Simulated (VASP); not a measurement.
Method: AM05 GGA, VASP's PBE PAW potentials (set 64) (plane waves; VASP 6.6.1).

The input files of a VASP run:

File KPOINTS:
```
Automatic mesh
0
Gamma
6 6 6
0 0 0
```

**INCAR**
```
! general
SYSTEM  =  K2S
PREC    =  Accurate
ENCUT   =  520
LREAL   =  .FALSE.
LASPH   =  .TRUE.

! electronic loop
EDIFF   =  1E-7
NELM    =  100
ALGO    =  Normal

! smearing
ISMEAR  =  -5

! functional
GGA     =  AM

! ions
ISIF    =  2

! output
LWAVE   =  .FALSE.
LCHARG  =  .TRUE.
LORBIT  =  11
NEDOS   =  601

! other
LEFG    =  .TRUE.
```

**POSCAR**
```
K2S
1
    0.0000000000     3.7050000000     3.7050000000
    3.7050000000     0.0000000000     3.7050000000
    3.7050000000     3.7050000000     0.0000000000
K S
2 1
Direct
  0.2500000000   0.2500000000   0.2500000000
  0.7500000000   0.7500000000   0.7500000000
  0.0000000000   0.0000000000   0.0000000000
```

POTCAR, in this order: K_sv S (PBE.64 set). Program: vasp_std.

What VASP printed:

### OSZICAR
```
       N       E                     dE             d eps       ncg     rms          rms(c)
DAV:   1     0.154202047744E+03    0.15420E+03   -0.11132E+04   512   0.129E+03
DAV:   2     0.160007515789E+01   -0.15260E+03   -0.15077E+03   600   0.339E+02
DAV:   3    -0.103268504609E+02   -0.11927E+02   -0.11883E+02   976   0.716E+01
DAV:   4    -0.106510047391E+02   -0.32415E+00   -0.32409E+00   696   0.103E+01
DAV:   5    -0.106626468624E+02   -0.11642E-01   -0.11642E-01   864   0.134E+00    0.516E+00
DAV:   6    -0.936080676618E+01    0.13018E+01   -0.40142E+00   608   0.880E+00    0.460E+00
DAV:   7    -0.929507160527E+01    0.65735E-01   -0.10341E+00   664   0.389E+00    0.351E+00
DAV:   8    -0.932678949129E+01   -0.31718E-01   -0.26279E-01   600   0.230E+00    0.736E-01
DAV:   9    -0.932007560573E+01    0.67139E-02   -0.77101E-02   696   0.962E-01    0.496E-01
DAV:  10    -0.932786164222E+01   -0.77860E-02   -0.12334E-02   536   0.492E-01    0.977E-02
DAV:  11    -0.932837581519E+01   -0.51417E-03   -0.21228E-03   688   0.163E-01    0.708E-02
DAV:  12    -0.932891962078E+01   -0.54381E-03   -0.17598E-03   528   0.146E-01    0.481E-02
DAV:  13    -0.932892338612E+01   -0.37653E-05   -0.47010E-05   784   0.253E-02    0.698E-03
DAV:  14    -0.932892700758E+01   -0.36215E-05   -0.10418E-05   584   0.134E-02    0.845E-03
DAV:  15    -0.932892877557E+01   -0.17680E-05   -0.32716E-06   544   0.824E-03    0.207E-03
DAV:  16    -0.932892893271E+01   -0.15714E-06   -0.15888E-07   504   0.179E-03    0.659E-04
DAV:  17    -0.932892899332E+01   -0.60608E-07   -0.11599E-07   448   0.144E-03
   1 F= -.93289290E+01 E0= -.93289290E+01  d E =0.000000E+00
```

### OUTCAR
```
------------------------ aborting loop because EDIFF is reached ----------------------------------------
  FORCE on cell =-STRESS in cart. coord.  units (eV):
  Direction    XX          YY          ZZ          XY          YZ          ZX
  --------------------------------------------------------------------------------------
  Total        0.0300126      0.0300126      0.0300126      0.0000000     -0.0000000      0.0000000
  in kB        0.4727369      0.4727369      0.4727369      0.0000000     -0.0000000      0.0000000
  external PRESSURE =       0.4727369 kB  Pullay stress =       0.0000000 kB
  volume of cell :      101.72
      direct lattice vectors                 reciprocal lattice vectors
     0.000000000  3.705000000  3.705000000    -0.134952767  0.134952767  0.134952767
     3.705000000  0.000000000  3.705000000     0.134952767 -0.134952767  0.134952767
     3.705000000  3.705000000  0.000000000     0.134952767  0.134952767 -0.134952767
  FREE ENERGIE OF THE ION-ELECTRON SYSTEM (eV)
  ---------------------------------------------------
  free  energy   TOTEN  =        -9.3289289933 eV

  energy  without entropy=       -9.3289289933  energy(sigma->0) =       -9.32892899

 total charge

# of ion       s       p       d       tot
------------------------------------------
    1        1.965   5.569   0.036   7.570
    2        1.965   5.569   0.036   7.570
    3        1.307   2.387   0.000   3.694
--------------------------------------------------
tot          5.238  13.526   0.071  18.835

 Electric field gradients after diagonalization (V/A^2)
 (convention: |V_zz| > |V_xx| > |V_yy|)
----------------------------------------------------------------------
 ion       V_xx      V_yy      V_zz     asymmetry (V_yy - V_xx)/ V_zz
----------------------------------------------------------------------
   1      -0.000    -0.000     0.001       0.000
   2      -0.000    -0.000     0.001       0.000
   3       0.000     0.000    -0.001       0.000
```
(Selected blocks of OUTCAR.)

OUTCAR:
```
 val. band max:       -0.3227252136   @ k =   0.5000   0.5000   0.0000

 cond. band min:       2.1480244260   @ k =   0.0000   0.0000   0.0000


 Fermi energy:        -0.3141342565

 k-point     1 :       0.0000    0.0000    0.0000
  band No.  band energies     occupation
      1     -29.4056      2.00000
      2     -29.3224      2.00000
      3     -13.1052      2.00000
      4     -13.1052      2.00000
      5     -13.1052      2.00000
      6     -12.8677      2.00000
      7     -12.8677      2.00000
      8     -12.8677      2.00000
      9      -9.8794      2.00000
     10      -0.5198      2.00000
     11      -0.5198      2.00000
     12      -0.5198      2.00000
     13       2.1480      0.00000
     14       5.1291      0.00000
     15       5.1291      0.00000
     16       7.1926      0.00000

 k-point     2 :       0.1667    0.0000    0.0000
  band No.  band energies     occupation
      1     -29.3998      2.00000
      2     -29.3278      2.00000
      3     -13.0993      2.00000
      4     -13.0913      2.00000
      5     -13.0913      2.00000
      6     -12.9100      2.00000
      7     -12.8856      2.00000
      8     -12.8856      2.00000
      9      -9.8264      2.00000
     10      -0.6869      2.00000
     11      -0.4879      2.00000
     12      -0.4879      2.00000
     13       2.6869      0.00000
     14       5.1797      0.00000
     15       5.1797      0.00000
     16       6.6380      0.00000

 k-point     3 :       0.3333    0.0000    0.0000
  band No.  band energies     occupation
      1     -29.3841      2.00000
      2     -29.3425      2.00000
      3     -13.0922      2.00000
      4     -13.0521      2.00000
      5     -13.0521      2.00000
      6     -12.9850      2.00000
      7     -12.9330      2.00000
      8     -12.9330      2.00000
      9      -9.7269      2.00000
     10      -0.8774      2.00000
     11      -0.4238      2.00000
     12      -0.4238      2.00000
     13       3.7024      0.00000
...
```

The compound is K2S in the antifluorite structure. The cell was not relaxed at this level.
